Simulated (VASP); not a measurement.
Method: PBEsol GGA, VASP's PBE PAW potentials (set 64) (plane waves; VASP).

A VASP calculation is set up with these files.

### INCAR
```
! general
SYSTEM   =  VN
PREC     =  Accurate
ENCUT    =  400
LREAL    =  .False.
LASPH    =  .True.

! electronic loop
EDIFF    =  1E-6
NELM     =  100
ALGO     =  Normal
LMAXMIX  =  4

! smearing
ISMEAR   =  -1
SIGMA    =  0.1

! functional
GGA      =  PS

! ions
ISIF     =  2

! output
LWAVE    =  .False.
LCHARG   =  .False.
```

POSCAR:
```
VN
1
    0.0000000000     2.0836620000     2.0836620000
    2.0836620000     0.0000000000     2.0836620000
    2.0836620000     2.0836620000     0.0000000000
V N
1 1
Direct
  0.0000000000   0.0000000000   0.0000000000
  0.5000000000   0.5000000000   0.5000000000
```

KPOINTS:
```
Automatic mesh
0
Gamma
18 18 18
0 0 0
```

POTCAR, in this order: V_sv N (PBE.64 set). Program: vasp_std.

What VASP printed:

**OSZICAR**
```
       N       E                     dE             d eps       ncg     rms          rms(c)
DAV:   1     0.122350685732E+03    0.12235E+03   -0.86293E+03  5091   0.129E+03
DAV:   2    -0.195365316748E+02   -0.14189E+03   -0.13771E+03  5550   0.379E+02
DAV:   3    -0.256340118684E+02   -0.60975E+01   -0.60035E+01  5525   0.808E+01
DAV:   4    -0.257167291571E+02   -0.82717E-01   -0.82522E-01  5865   0.882E+00
DAV:   5    -0.257177850984E+02   -0.10559E-02   -0.10553E-02  5585   0.865E-01    0.289E+01
DAV:   6    -0.217714102871E+02    0.39464E+01   -0.32957E+01  6415   0.718E+01    0.102E+01
DAV:   7    -0.206852789995E+02    0.10861E+01   -0.88711E+00  6026   0.366E+01    0.917E+00
DAV:   8    -0.205680694203E+02    0.11721E+00   -0.11214E+00  5474   0.155E+01    0.217E+00
DAV:   9    -0.205152292646E+02    0.52840E-01   -0.13428E-01  6060   0.538E+00    0.369E-01
DAV:  10    -0.205145252902E+02    0.70397E-03   -0.86686E-03  5360   0.113E+00    0.317E-01
DAV:  11    -0.205141975831E+02    0.32771E-03   -0.10479E-03  5258   0.453E-01    0.594E-02
DAV:  12    -0.205142158925E+02   -0.18309E-04   -0.86497E-05  5130   0.140E-01    0.558E-02
DAV:  13    -0.205142028445E+02    0.13048E-04   -0.39886E-05  5130   0.952E-02    0.273E-03
DAV:  14    -0.205142029954E+02   -0.15088E-06   -0.12692E-06  3485   0.111E-02
   1 F= -.20514203E+02 E0= -.20485256E+02  d E =-.578935E-01
```

**OUTCAR**
```
------------------------ aborting loop because EDIFF is reached ----------------------------------------
  FORCE on cell =-STRESS in cart. coord.  units (eV):
  Direction    XX          YY          ZZ          XY          YZ          ZX
  --------------------------------------------------------------------------------------
  Total       -2.7851384     -2.7851384     -2.7851384      0.0000000      0.0000000     -0.0000000
  in kB     -246.6297998   -246.6297998   -246.6297998      0.0000000      0.0000000     -0.0000000
  external PRESSURE =    -246.6297998 kB  Pullay stress =       0.0000000 kB
  volume of cell :       18.09
      direct lattice vectors                 reciprocal lattice vectors
     0.000000000  2.083662000  2.083662000    -0.239962144  0.239962144  0.239962144
     2.083662000  0.000000000  2.083662000     0.239962144 -0.239962144  0.239962144
     2.083662000  2.083662000  0.000000000     0.239962144  0.239962144 -0.239962144
  FREE ENERGIE OF THE ION-ELECTRON SYSTEM (eV)
  ---------------------------------------------------
  free  energy   TOTEN  =       -20.5142029954 eV

  energy  without entropy=      -20.4563094848  energy(sigma->0) =      -20.48525624
```
(Selected blocks of OUTCAR.)

At this cut-off the stress carries a Pulay error, which pulls relaxed volumes low.

The structure is a typed VN crystal (Fm-3m). The cell was not relaxed at this level. The run is one of a series of settings (GGA = PS, POTCAR V_sv N (PBE.64 set) against the base run), some of them coarse on purpose. The run is not spin-polarised, so no magnetic state was tried. VASP warned that the highest band is occupied, so more bands are needed.
